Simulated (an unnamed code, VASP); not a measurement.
# Cross-check of Si10Ge3O26 (germanium-doped silica glass) between VASP and the unnamed code, part 2 of 2

Aim: how closely do two programs agree when they are given the same cell, functional and k mesh? Of the first pair: The structure shown is the start of the unnamed-code relaxation below; VASP solves that cell, so the two are compared at the walk's first step.

VASP 6.6.1 and the unnamed code.

So far. Step 3 (VASP: single point, PBE, start cell, pair 1): The run ends at a pressure of 5.06 GPa, with forces up to 1.9 eV/Å.

### 5. The unnamed code: relaxation, PBE

This run makes the geometry at which the two programs are then compared. The cell compared in this pair holds 554.53 Å³, against 572.24 Å³ for the pair before.

The structure compared here is the end of the unnamed-code relaxation.

This is the run of step 2 again, met here at its other cell.

### 6. VASP: single point, PBE, relaxed cell, pair 2

The same cell, functional, mesh and smearing now go to VASP, with its own data sets.

The input, INCAR:

```
SYSTEM = Si10Ge3O26
PREC = Accurate
ENCUT = 600
EDIFF = 1E-06
NELM = 120
ISMEAR = -1
SIGMA = 0.05
LREAL = Auto
ALGO = Normal
GGA = PE
NBANDS = 148
LORBIT = 11
LWAVE = .FALSE.
LCHARG = .FALSE.
ISIF = 2
LASPH = .TRUE.
GGA_COMPAT = .FALSE.
EFERMI = MIDGAP
KPAR = 4
```

The input, POSCAR:

```
Si10Ge3O26
1.0
    8.4588220541      0.0729771905      0.2373429290
    0.0729771905      7.7980097840     -0.2316645848
    0.2373429290     -0.2316645848      8.4211916985
Ge Si O
3 10 26
Direct
    0.3585966735      0.8493485111      0.7728583837
    0.7097301297      0.9474782585      0.8400879999
    0.8514894579      0.6223816564      0.0047693865
    0.4369840676      0.1678511029      0.3546240041
    0.5406446062      0.5009358868      0.1988978101
    0.9323984179      0.4605347453      0.4786588759
    0.6473272942      0.2574067331      0.6405371766
    0.0495787591      0.0424259176      0.9239075191
    0.0861360205      0.3672135711      0.7794650619
    0.0238131954      0.7851907212      0.3054341116
    0.0791518199      0.1581278257      0.2787268836
    0.3837335228      0.8068257809      0.3862634816
    0.4273106255      0.4772231532      0.8656195535
    0.3529283032      0.8857216384      0.5694534506
    0.9825867926      0.7410526216      0.1205056294
    0.0696749700      0.4482019432      0.6073983670
    0.4995012230      0.9696381393      0.8825909497
    0.2453503215      0.1900279172      0.3629002984
    0.5210238909      0.2982482241      0.2328125849
    0.4323632525      0.6384108441      0.7527797558
    0.9745563923      0.3331632415      0.3210091090
    0.1157725567      0.1309938165      0.0864712451
    0.9859437661      0.9910519649      0.3465749401
    0.4996348542      0.2203845916      0.5294370119
    0.7244590014      0.5335965569      0.1475752039
    0.9273216071      0.6604806648      0.4266620562
    0.9532263760      0.4466503331      0.9100315604
    0.1659090918      0.8737859062      0.8665566486
    0.7363587710      0.0723713132      0.6699312151
    0.4325671535      0.5439561559      0.0515678642
    0.4900490195      0.6298201880      0.3547567255
    0.2613745713      0.3851521769      0.8423848732
    0.0615728755      0.1604390782      0.7697587445
    0.2144188728      0.7591004562      0.3138201335
    0.5759930464      0.3465300349      0.8113473280
    0.8582708429      0.0198774773      0.9675271475
    0.4753100857      0.9648372555      0.2981063728
    0.7659962112      0.3946141177      0.5589164789
    0.7584595606      0.7227944792      0.8470930576
```

The input, KPOINTS:

```
Automatic mesh
0
Gamma
2 2 2
0 0 0
```

The projector-augmented-wave data sets are Ge_d, Si and O (PBE family, release 64).

On the command line:

```bash
mpirun -np 4 vasp_std
```

What it wrote:

```text
[... set-up lines as in an earlier step ...]
 entering main loop
       N       E                     dE             d eps       ncg     rms          rms(c)
DAV:   1     0.347217667786E+04    0.34722E+04   -0.11484E+05  3656   0.252E+03
DAV:   2     0.495285600916E+03   -0.29769E+04   -0.26964E+04  2864   0.906E+02
DAV:   3    -0.259210198913E+03   -0.75450E+03   -0.73586E+03  2660   0.266E+02
DAV:   4    -0.330675794209E+03   -0.71466E+02   -0.70859E+02  2880   0.978E+01
[...]
DAV:  14    -0.292483447806E+03   -0.11773E-04   -0.47190E-05  2744   0.309E-02    0.136E-02
DAV:  15    -0.292483451602E+03   -0.37965E-05   -0.19472E-05  2840   0.208E-02    0.772E-03
DAV:  16    -0.292483451481E+03    0.12067E-06   -0.59835E-06  2768   0.101E-02
   1 F= -.29248345E+03 E0= -.29248345E+03  d E =-.493364E-17
```

OUTCAR, selected parts (step 6):

```text
  Total       -0.4275206     -1.3410736     -0.5313590      0.0187208     -0.3801595      0.7243983
  in kB       -1.2352098     -3.8746842     -1.5352240      0.0540890     -1.0983721      2.0929609
  external PRESSURE =      -2.2150393 kB  Pullay stress =       0.0000000 kB

 POSITION                                       TOTAL-FORCE (eV/Angst)
 -----------------------------------------------------------------------------------
      3.27872      6.47035      6.39674        -0.023335     -0.022371     -0.050535
      6.27201      7.24562      7.02349         0.012069      0.005940     -0.009251
      7.24915      4.91437      0.09808         0.034359     -0.073261      0.036882
      3.79279      1.25864      3.05119         0.003901      0.014789      0.010659
      4.65698      3.89968      1.68723         0.013216     -0.016469      0.033662
      8.03421      3.54841      4.14549        -0.034844      0.035041     -0.013817
      5.64644      1.90611      5.48809         0.007115      0.025783     -0.004431
      0.64176      0.12042      7.78234         0.023528     -0.021364      0.013111
      0.94041      2.68925      6.49940         0.028171      0.004868      0.000510
      0.33123      6.05390      2.39587        -0.010182     -0.009586      0.007565
      0.74722      1.17429      2.32937        -0.003871      0.026123      0.004079
      3.39649      6.23016      3.15696         0.001431     -0.023277     -0.001872
      3.85482      3.55204      7.28041        -0.008435     -0.026685      0.011596
      3.18515      6.80070      4.67405         0.005997     -0.016727      0.082125
[...]
-----------------------------------------------------------------------------------
    total drift:                                0.012817     -0.001861      0.011358

  FREE ENERGIE OF THE ION-ELECTRON SYSTEM (eV)
  ---------------------------------------------------
  free  energy   TOTEN  =      -292.4834514815 eV

  energy  without entropy=     -292.4834514815  energy(sigma->0) =     -292.48345148

[... 1 part as in an earlier step ...]

[... 2 further parts left out ...]
[key lines of the parts left out:]
E-fermi :   2.2312
```

The run ends at a pressure of -0.22 GPa, with forces up to 0.095 eV/Å.

### 7. Comparison

What differs besides the data sets and the points named for the pairs above, as far as they apply: the cutoff is 420 eV in the unnamed code and 600 eV in VASP (PREC = Accurate, projectors in real space); the unnamed code's pressure holds a Pulay correction, VASP's none. Total energies have different zeros and are not compared.

Both answers:

```
              quantity  unnamed  VASP  difference
        pressure (GPa)    0.03  -0.22       +0.25
gap on the k mesh (eV)   3.937  3.915      +0.022
```

Forces on 7 of the 39 atoms, those with the largest forces and the largest differences (eV/Å; atoms numbered as in POSCAR):

```
atom        unnamed x, y, z            VASP x, y, z
 Ge3   0.001, -0.006, 0.003    0.034, -0.073, 0.037
 O14    0.000, 0.001, 0.005    0.006, -0.017, 0.082
 O15    0.001, 0.000, 0.000  -0.054, -0.037, -0.045
 O20   0.003, -0.003, 0.001    -0.027, 0.082, 0.003
 O25   -0.001, 0.001, 0.000    0.050, 0.046, -0.067
 O27  0.000, -0.001, -0.002    -0.040, 0.079, 0.028
 O28  0.009, -0.002, -0.004   0.067, -0.010, -0.029
```

The forces differ by 25 meV/Å r.m.s., where the r.m.s. force is 0.003 eV/Å in the unnamed code and 0.026 eV/Å in VASP: the atoms lie near their places of rest in the unnamed code, so a percentage would say little (all taken over all components). A gap on the mesh is an upper bound, since the band edges may lie between its points.

### 8. Results

| Property | Result |
| --- | --- |
| r.m.s. force difference (single point, PBE, start cell, pair 1) | 5.4 % of the r.m.s. force |
| r.m.s. force difference (single point, PBE, relaxed cell, pair 2) | 25 meV/Å |

What this shows: The r.m.s. force difference is 25 meV/Å (single point, PBE, relaxed cell, pair 2), beyond the 12 meV/Å picked in this series as the mark of a large difference. What causes the difference of the single point, PBE, start cell, pair 1 pair stays open here. What causes the difference of the single point, PBE, relaxed cell, pair 2 pair stays open here. Such differences can come from data sets, numerical settings and the points named under the comparisons, not from the functional's error against experiment.

[Lines on the potential files, build, host, timing and source positions are cut from VASP's logs without a mark.]

[Logs are printed without paths, hosts, clocks, repeated set-up lines and the standing remarks that a program may print on its own settings, such as how far it seeks lower states.]

[Hosts, paths, dates, database ids (printed as entryN), source tags and the programs' standing remarks are cut or masked in the printed files.]

[VASP runs that did not converge can be left out without a line of their own.]
